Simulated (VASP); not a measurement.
Calculation: r2SCAN meta-GGA, VASP's PBE PAW potentials (set 64) (plane waves; VASP).

A VASP calculation is set up with these files.

**POSCAR**
```
Mg2Ge
1
    0.0000000000     3.1772652969     3.1772652969
    3.1772652969     0.0000000000     3.1772652969
    3.1772652969     3.1772652969    -0.0000000000
Mg Ge
2 1
Direct
  0.2500000000   0.2500000000   0.2500000000
  0.7500000000   0.7500000000   0.7500000000
  0.0000000000   0.0000000000   0.0000000000
```

**INCAR**
```
ALGO = Normal
CSHIFT = 0.1
EDIFF = 1E-7
ENCUT = 400
ISMEAR = 0
LASPH = T
LCHARG = F
LMAXMIX = 4
LMIXTAU = T
LOPTICS = T
LPEAD = T
LREAL = F
LWAVE = F
METAGGA = R2SCAN
NBANDS = 39
NEDOS = 1001
NELM = 100
PREC = Accurate
SIGMA = 0.01
SYSTEM = Mg2Ge
```

**KPOINTS**
```
Regular mesh
0
Gamma
  14 14 14
```

POTCAR, in this order: Mg Ge_d (PBE.64 set). Program: vasp_std.

The resulting files:

**OSZICAR**
```
       N       E                     dE             d eps       ncg     rms          rms(c)
DAV:   1     0.125361007462E+03    0.12536E+03   -0.53653E+03 11518   0.691E+02
DAV:   2    -0.510839027641E+01   -0.13047E+03   -0.11855E+03  8814   0.349E+02
DAV:   3    -0.244416753206E+02   -0.19333E+02   -0.19129E+02  9490   0.475E+01
DAV:   4    -0.250757241736E+02   -0.63405E+00   -0.63371E+00  9686   0.914E+00
DAV:   5    -0.250838645235E+02   -0.81403E-02   -0.81402E-02  9318   0.114E+00    0.352E+00
DAV:   6    -0.232890813953E+02    0.17948E+01   -0.23665E-01  8785   0.248E+00    0.189E+00
DAV:   7    -0.231918346225E+02    0.97247E-01   -0.23242E-01 11402   0.176E+00    0.515E-01
DAV:   8    -0.235741071590E+02   -0.38227E+00   -0.19317E-01  8485   0.209E+00    0.411E-01
DAV:   9    -0.232276163598E+02    0.34649E+00   -0.71292E-02  8182   0.110E+00    0.198E-01
DAV:  10    -0.232231934116E+02    0.44229E-02   -0.34173E-03  9292   0.168E-01    0.142E-01
DAV:  11    -0.232220610210E+02    0.11324E-02   -0.14645E-03  9473   0.266E-01    0.345E-02
DAV:  12    -0.232257118255E+02   -0.36508E-02   -0.13831E-03  8448   0.166E-01    0.192E-02
DAV:  13    -0.232264474330E+02   -0.73561E-03   -0.53775E-04  9347   0.781E-02    0.144E-02
DAV:  14    -0.232267070444E+02   -0.25961E-03   -0.18416E-04  9108   0.569E-02    0.130E-02
DAV:  15    -0.232264043446E+02    0.30270E-03   -0.63516E-05  8938   0.350E-02    0.857E-03
DAV:  16    -0.232264476719E+02   -0.43327E-04   -0.21508E-05  8973   0.207E-02    0.895E-03
DAV:  17    -0.232264051918E+02    0.42480E-04   -0.56254E-06  8791   0.108E-02    0.616E-03
DAV:  18    -0.232264198898E+02   -0.14698E-04   -0.36218E-06  9007   0.872E-03    0.152E-03
DAV:  19    -0.232264113848E+02    0.85050E-05   -0.62509E-07  9398   0.309E-03    0.113E-03
DAV:  20    -0.232264177044E+02   -0.63196E-05   -0.15515E-07  8854   0.147E-03    0.580E-04
DAV:  21    -0.232264162825E+02    0.14219E-05   -0.35481E-08  8730   0.800E-04    0.401E-04
DAV:  22    -0.232264184641E+02   -0.21816E-05   -0.17396E-08  8236   0.616E-04    0.851E-05
DAV:  23    -0.232264177123E+02    0.75185E-06   -0.50005E-09  5868   0.237E-04    0.784E-05
DAV:  24    -0.232264178514E+02   -0.13914E-06   -0.56926E-10  4896   0.111E-04    0.287E-05
DAV:  25    -0.232264177618E+02    0.89623E-07   -0.73816E-11  4812   0.318E-05
   1 F= -.23226418E+02 E0= -.23226418E+02  d E =-.382724E-17
 imaginary and real dielectric function
```

### OUTCAR
```
------------------------ aborting loop because EDIFF is reached ----------------------------------------
  FORCE on cell =-STRESS in cart. coord.  units (eV):
  Direction    XX          YY          ZZ          XY          YZ          ZX
  --------------------------------------------------------------------------------------
  Total       -0.0244904     -0.0244904     -0.0244904     -0.0000000      0.0000000     -0.0000000
  in kB       -0.6116673     -0.6116673     -0.6116673     -0.0000000      0.0000000     -0.0000000
  external PRESSURE =      -0.6116673 kB  Pullay stress =       0.0000000 kB
  volume of cell :       64.15
      direct lattice vectors                 reciprocal lattice vectors
     0.000000000  3.177265297  3.177265297    -0.157368036  0.157368036  0.157368036
     3.177265297  0.000000000  3.177265297     0.157368036 -0.157368036  0.157368036
     3.177265297  3.177265297  0.000000000     0.157368036  0.157368036 -0.157368036
 POSITION                                       TOTAL-FORCE (eV/Angst)
 -----------------------------------------------------------------------------------
      1.58863      1.58863      1.58863         0.000000      0.000000      0.000000
      4.76590      4.76590      4.76590        -0.000000     -0.000000     -0.000000
      0.00000      0.00000      0.00000         0.000000      0.000000      0.000000
 -----------------------------------------------------------------------------------
    total drift:                                0.000000     -0.000000     -0.000000
  FREE ENERGIE OF THE ION-ELECTRON SYSTEM (eV)
  ---------------------------------------------------
  free  energy   TOTEN  =       -23.2264177618 eV

  energy  without entropy=      -23.2264177618  energy(sigma->0) =      -23.22641776

 plasma frequency squared (from intraband transitions) (eV^2)
  --------------------------------------------------------------------------------------
       0.000       0.000       0.000
       0.000       0.000       0.000
       0.000       0.000       0.000

 plasma frequency squared (from interband transitions, int dw w eps(2)(w)) (eV^2)
  --------------------------------------------------------------------------------------
     198.999       0.000      -0.000       0.000      -0.000      -0.000
      -0.000      -0.000     198.999       0.000      -0.000      -0.000
      -0.000       0.000      -0.000       0.000     198.999       0.000
```
(Selected blocks of OUTCAR.)

The compound is Mg2Ge in the antifluorite structure. It was relaxed first.
